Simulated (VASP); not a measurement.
A cell of ZnSe (zinc blende) near equilibrium:

```yaml
crystal:
  lattice:
    - [0.00000, 2.81726, 2.81726]
    - [2.81726, 0.00000, 2.81726]
    - [2.81726, 2.81726, 0.00000]
  atoms:
    - { symbol: Zn, position: [0.00000, 0.00000, 0.00000] }
    - { symbol: Se, position: [0.25000, 0.25000, 0.25000] }
```

Calculation: PBEsol GGA, VASP's PBE PAW potentials (set 64) (plane waves; VASP).

| run | ΔE (meV/atom) | σxx | σyy | σzz | largest shear component, with its sign (GPa) | gap (eV) |
|---|---|---|---|---|---|---|
| as it is | 0.0 | 0.20 | 0.20 | 0.20 | 0.00 | 1.24 |
| after one change | 21.4 | 5.16 | 5.16 | 4.07 | 0.00 | 1.45 |
Stress is in GPa, positive when the cell is compressed; gaps are those on the k-mesh, and 0.00 means metallic.

**Question.** What was changed between the two runs?
A. uniaxial strain of -2.0 % along z
B. shear strain γ_xz = +0.5 %
C. biaxial strain of -3.0 % in the xy plane
D. uniaxial strain of +4.0 % along y

**Answer.** C, biaxial strain of -3.0 % in the xy plane

The compound is ZnSe in the zinc blende structure.
